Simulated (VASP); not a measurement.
# W in VASP: settings compared

One slab, W, is run at these levels: PBE, LDA, PBEsol, RPBE; tasks: work function.

Program: VASP 6.6.1. These are calculated values, not measurements. Logs are shortened: lines on timing, memory, paths and dates and some standing lists are left out, and cuts for length are marked.

## Step 1: The structure

The cell holds a slab with vacuum, 9 atoms: a = 3.165 Å, b = 3.165 Å, c = 26.660 Å, α = 90.00°, β = 90.00°, γ = 90.00°.

The slab is cut from a database's or a generator's crystal, which needn't be the stable form of the element.

## Step 2: Work function, PBE

INCAR

```
PREC = Accurate
ENCUT = 520
EDIFF = 1E-6
ISMEAR = 0
SIGMA = 0.1
LREAL = F
LASPH = T
NELM = 60
ALGO = Normal
ISIF = 2
LWAVE = F
LCHARG = T
GGA = PE
LELF = T
LVHAR = T
LVACPOTAV = T
```

KPOINTS

```
regular mesh
0
Gamma
  12 12 1
```

POSCAR

```
W
1.0
    3.1650000000      0.0000000000      0.0000000000
    0.0000000000      3.1650000000      0.0000000000
    0.0000000000      0.0000000000     26.6600000000
W
9
Direct
    0.0000000000      0.0000000000      0.2625656414
    0.5000000000      0.5000000000      0.3219242311
    0.0000000000      0.0000000000      0.3812828207
    0.5000000000      0.5000000000      0.4406414104
    0.0000000000      0.0000000000      0.5000000000
    0.5000000000      0.5000000000      0.5593585896
    0.0000000000      0.0000000000      0.6187171793
    0.5000000000      0.5000000000      0.6780757689
    0.0000000000      0.0000000000      0.7374343586
```

Potentials or basis: VASP PAW PBE potentials, release 64 (W_sv).

Command:

```sh
cat potpaw_PBE.64/W_sv/POTCAR > POTCAR
mpirun -np 1 vasp_std > vasp.out
```

OUTCAR:

```text
PREC = Accurate
   ENCUT = 520
   EDIFF = 1E-6
   ISMEAR = 0
   LREAL = F
   LASPH = T
   NELM = 60
   ISIF = 2
   GGA = PE

 ion  position               nearest neighbor table
   1  0.000  0.000  0.263-   2 2.74   2 2.74   2 2.74   2 2.74   3 3.17
   2  0.500  0.500  0.322-   3 2.74   3 2.74   3 2.74   3 2.74   1 2.74   1 2.74   1 2.74   1 2.74
                             4 3.17
   3  0.000  0.000  0.381-   2 2.74   2 2.74   2 2.74   2 2.74   4 2.74   4 2.74   4 2.74   4 2.74
                             1 3.17   5 3.17
   4  0.500  0.500  0.441-   5 2.74   5 2.74   5 2.74   5 2.74   3 2.74   3 2.74   3 2.74   3 2.74
                             6 3.16   2 3.17
   5  0.000  0.000  0.500-   4 2.74   6 2.74   4 2.74   6 2.74   4 2.74   6 2.74   4 2.74   6 2.74
                             3 3.17   7 3.17
   6  0.500  0.500  0.559-   5 2.74   5 2.74   5 2.74   5 2.74   7 2.74   7 2.74   7 2.74   7 2.74
                             4 3.16   8 3.17
   7  0.000  0.000  0.619-   8 2.74   8 2.74   8 2.74   8 2.74   6 2.74   6 2.74   6 2.74   6 2.74
                             5 3.17   9 3.17
   8  0.500  0.500  0.678-   7 2.74   7 2.74   7 2.74   7 2.74   9 2.74   9 2.74   9 2.74   9 2.74
                             6 3.17
   9  0.000  0.000  0.737-   8 2.74   8 2.74   8 2.74   8 2.74   7 3.17

  LATTYP: Found a simple tetragonal cell.
 ALAT       =     3.1650000000
 C/A-ratio  =     8.4233807267

  Lattice vectors:

 A1 = (   3.1650000000,   0.0000000000,   0.0000000000)
 A2 = (   0.0000000000,   3.1650000000,   0.0000000000)
 A3 = (   0.0000000000,   0.0000000000,  26.6600000000)

Analysis of symmetry for initial positions (statically):
=====================================================================
 Subroutine PRICEL returns:
 Original cell was already a primitive cell.

 Routine SETGRP: Setting up the symmetry group for a
 simple tetragonal supercell.

 Subroutine GETGRP returns: Found 16 space group operations
 (whereof 16 operations were pure point group operations)
 out of a pool of 16 trial point group operations.

The static configuration has the point symmetry D_4h.

Analysis of symmetry for dynamics (positions and initial velocities):
=====================================================================
 Subroutine PRICEL returns:
 Original cell was already a primitive cell.

 Routine SETGRP: Setting up the symmetry group for a
 simple tetragonal supercell.

 Subroutine GETGRP returns: Found 16 space group operations
 (whereof 16 operations were pure point group operations)
 out of a pool of 16 trial point group operations.

The dynamic configuration has the point symmetry D_4h.

 Subroutine INISYM returns: Found 16 space group operations
[... 123 lines left out ...]
   NUPDOWN=      -1.0000    fix difference up-down
   EMIN   =  10.00;   EMAX   =-10.00  energy-range for DOS
   EFERMI =   0.00;   METHOD = LEGACY
   ISMEAR =     0;   SIGMA  =   0.10  broadening in eV -4-tet -1-fermi 0-gaus
   EFERMI_NEDOS =   21; number of points for ismear=-14 and -15
   IALGO  =     38    algorithm
   IMIX   =      4    mixing-type and parameters
     AMIX     =   0.40;   BMIX     =  1.00
     AMIX_MAG =   1.60;   BMIX_MAG =  1.00
  volume/ion in A,a.u.               =      29.67       200.24
  Fermi-wavevector in a.u.,A,eV,Ry     =   1.274469  2.408397 22.099539  1.624270
  Thomas-Fermi vector in A             =   2.407235
   LORBIT       =      0    0 simple, 1 ext, 2 COOP (PROOUT), +10 PAW based schemes
   GGA     = PE    functional components
   LHFCALC =     F    Hartree Fock is set to
   AEXX    =    0.0000 exact exchange contribution
   IVDW    =     0    specifies the selected vdW correction
   LEPSILON=     F    determine dielectric tensor
   LRPA    =     F    only Hartree local field effects (RPA)
 non-spin polarized calculation
 Gauss-broadening in eV      SIGMA  =   0.10
  energy-cutoff  :      520.00
  volume of cell :      267.06
 maximum number of plane-waves:      7280
 NGX is ok and might be reduce to    24
   NGX = 11   NGY = 11   NGZ = 99

 number of electron     125.9999992 magnetization

 Free energy of the ion-electron system (eV)
  ---------------------------------------------------
  ext. energy  EPLUGINS =         0.00000000
  ---------------------------------------------------
  free energy    TOTEN  =      -111.29396258 eV

  energy without entropy =     -111.26087862  energy(sigma->0) =     -111.27742060

 E-fermi :   4.1986     XC(G=0):  -8.2229

 val. band max:        4.1942129398   @ k =   0.0000   0.0000   0.0000
 cond. band min:       4.2068668472   @ k =   0.3333   0.3333   0.0000
 fundamental gap:      0.0126539075
 Fermi energy:         4.1985655562

 k-point     1 :       0.0000    0.0000    0.0000
  band No.  band energies     occupation
      1     -69.9347      2.00000
      2     -69.8859      2.00000
      3     -69.8650      2.00000
      4     -69.7723      2.00000
      5     -69.7678      2.00000
      6     -69.7272      2.00000
[... 1861 lines left out ...]
     74       7.1971      0.00000
     75       7.3013      0.00000

 [... further k-points ...]

------------------------ aborting loop because EDIFF is reached ----------------------------------------

  FORCE on cell =-STRESS in cart. coord.  units (eV):
  Direction    XX          YY          ZZ          XY          YZ          ZX
  --------------------------------------------------------------------------------------
  -------------------------------------------------------------------------------------
  Total       -4.1132204     -4.1132204     -1.6325356      0.0000000      0.0000000      0.0000000
  in kB      -24.6765812    -24.6765812     -9.7941253      0.0000000      0.0000000      0.0000000
  external PRESSURE =     -19.7157626 kB  Pullay stress =       0.0000000 kB

 VOLUME and BASIS-vectors are now :
 -----------------------------------------------------------------------------
  energy-cutoff  :      520.00
  volume of cell :      267.06
      direct lattice vectors                 reciprocal lattice vectors
     3.165000000  0.000000000  0.000000000     0.315955766  0.000000000  0.000000000
     0.000000000  3.165000000  0.000000000     0.000000000  0.315955766  0.000000000
     0.000000000  0.000000000 26.660000000     0.000000000  0.000000000  0.037509377

 POSITION                                       TOTAL-FORCE (eV/Angst)
 -----------------------------------------------------------------------------------
      0.00000      0.00000      7.00000         0.000000      0.000000      1.404516
      1.58250      1.58250      8.58250        -0.000000      0.000000     -1.685167
      0.00000      0.00000     10.16500         0.000000     -0.000000     -0.048692
      1.58250      1.58250     11.74750         0.000000     -0.000000      0.015187
      0.00000      0.00000     13.33000        -0.000000      0.000000      0.000000
      1.58250      1.58250     14.91250        -0.000000     -0.000000     -0.015187
      0.00000      0.00000     16.49500        -0.000000      0.000000      0.048692
      1.58250      1.58250     18.07750        -0.000000     -0.000000      1.685167
      0.00000      0.00000     19.66000        -0.000000      0.000000     -1.404516
 -----------------------------------------------------------------------------------
    total drift:                                0.000000     -0.000000      0.000000

  FREE ENERGIE OF THE ION-ELECTRON SYSTEM (eV)
  ---------------------------------------------------
  free  energy   TOTEN  =      -111.2939625765 eV

  energy  without entropy=     -111.2608786233  energy(sigma->0) =     -111.27742060
```

It took 8.5 min on 1 thread of Intel Xeon 6975P-C (Granite Rapids), shared host; peak memory 0.56 GiB.

Results:

```
Free energy            : -111.2940 eV
Largest force          : 1.685 eV/Å
Band gap on the k mesh : none (metal or under the smearing width)
```

Forces in eV/Å, atoms in the order of the input:
```
W    0.000  0.000  1.405
W    0.000  0.000 -1.685
W    0.000  0.000 -0.049
W    0.000  0.000  0.015
W    0.000  0.000  0.000
W    0.000  0.000 -0.015
W    0.000  0.000  0.049
W    0.000  0.000  1.685
W    0.000  0.000 -1.405
```

Spin-orbit coupling is left out, which matters for the levels of W.

## Step 3: Work function, LDA

INCAR: that of step 2 with these lines changed.

```diff
@@ -12,3 +12,3 @@
 LCHARG = T
-GGA = PE
+GGA = CA
 LELF = T
```

KPOINTS is that of step 2.

POSCAR is that of step 2.

Potentials or basis: VASP PAW LDA potentials, release 64 (W_sv).

Command:

```sh
cat potpaw_LDA.64/W_sv/POTCAR > POTCAR
mpirun -np 1 vasp_std > vasp.out
```

OUTCAR:

```text
PREC = Accurate
   ENCUT = 520
   EDIFF = 1E-6
   ISMEAR = 0
   LREAL = F
   LASPH = T
   NELM = 60
   ISIF = 2
   GGA = CA

 ion  position               nearest neighbor table
   1  0.000  0.000  0.263-   2 2.74   2 2.74   2 2.74   2 2.74   3 3.17
   2  0.500  0.500  0.322-   3 2.74   3 2.74   3 2.74   3 2.74   1 2.74   1 2.74   1 2.74   1 2.74
                             4 3.17
   3  0.000  0.000  0.381-   2 2.74   2 2.74   2 2.74   2 2.74   4 2.74   4 2.74   4 2.74   4 2.74
                             1 3.17   5 3.17
   4  0.500  0.500  0.441-   5 2.74   5 2.74   5 2.74   5 2.74   3 2.74   3 2.74   3 2.74   3 2.74
                             6 3.16   2 3.17
   5  0.000  0.000  0.500-   4 2.74   6 2.74   4 2.74   6 2.74   4 2.74   6 2.74   4 2.74   6 2.74
                             3 3.17   7 3.17
   6  0.500  0.500  0.559-   5 2.74   5 2.74   5 2.74   5 2.74   7 2.74   7 2.74   7 2.74   7 2.74
                             4 3.16   8 3.17
   7  0.000  0.000  0.619-   8 2.74   8 2.74   8 2.74   8 2.74   6 2.74   6 2.74   6 2.74   6 2.74
                             5 3.17   9 3.17
   8  0.500  0.500  0.678-   7 2.74   7 2.74   7 2.74   7 2.74   9 2.74   9 2.74   9 2.74   9 2.74
                             6 3.17
   9  0.000  0.000  0.737-   8 2.74   8 2.74   8 2.74   8 2.74   7 3.17

  LATTYP: Found a simple tetragonal cell.
[... 2075 lines left out ...]
     74       6.9209      0.00000
     75       7.0256      0.00000

 [... further k-points ...]

------------------------ aborting loop because EDIFF is reached ----------------------------------------

  FORCE on cell =-STRESS in cart. coord.  units (eV):
  Direction    XX          YY          ZZ          XY          YZ          ZX
  --------------------------------------------------------------------------------------
  -------------------------------------------------------------------------------------
  Total      -15.4536851    -15.4536851    -11.9877796      0.0000000      0.0000000      0.0000000
  in kB      -92.7118118    -92.7118118    -71.9186884      0.0000000      0.0000000      0.0000000
  external PRESSURE =     -85.7807707 kB  Pullay stress =       0.0000000 kB

 VOLUME and BASIS-vectors are now :
 -----------------------------------------------------------------------------
  energy-cutoff  :      520.00
  volume of cell :      267.06
      direct lattice vectors                 reciprocal lattice vectors
     3.165000000  0.000000000  0.000000000     0.315955766  0.000000000  0.000000000
     0.000000000  3.165000000  0.000000000     0.000000000  0.315955766  0.000000000
     0.000000000  0.000000000 26.660000000     0.000000000  0.000000000  0.037509377

 POSITION                                       TOTAL-FORCE (eV/Angst)
 -----------------------------------------------------------------------------------
      0.00000      0.00000      7.00000        -0.000000     -0.000000      2.163706
      1.58250      1.58250      8.58250        -0.000000      0.000000     -1.599694
      0.00000      0.00000     10.16500         0.000000      0.000000     -0.064288
      1.58250      1.58250     11.74750        -0.000000      0.000000      0.025790
      0.00000      0.00000     13.33000        -0.000000      0.000000      0.000000
      1.58250      1.58250     14.91250        -0.000000     -0.000000     -0.025790
      0.00000      0.00000     16.49500         0.000000      0.000000      0.064288
      1.58250      1.58250     18.07750        -0.000000     -0.000000      1.599694
      0.00000      0.00000     19.66000        -0.000000      0.000000     -2.163706
 -----------------------------------------------------------------------------------
    total drift:                                0.000000     -0.000000      0.000000

  FREE ENERGIE OF THE ION-ELECTRON SYSTEM (eV)
  ---------------------------------------------------
  free  energy   TOTEN  =      -120.9257407150 eV

  energy  without entropy=     -120.8936036669  energy(sigma->0) =     -120.90967219
```

Run time: 8.2 min. Hardware: 1 thread of Intel Xeon 6975P-C (Granite Rapids), shared host; peak memory 0.49 GiB.

Results:

```
Free energy            : -120.9257 eV
Largest force          : 2.164 eV/Å
Band gap on the k mesh : none (metal or under the smearing width)
```

Forces on the atoms (eV/Å):
```
W    0.000  0.000  2.164
W    0.000  0.000 -1.600
W    0.000  0.000 -0.064
W    0.000  0.000  0.026
W    0.000  0.000  0.000
W    0.000  0.000 -0.026
W    0.000  0.000  0.064
W    0.000  0.000  1.600
W    0.000  0.000 -2.164
```

[end of part 1 of 2]
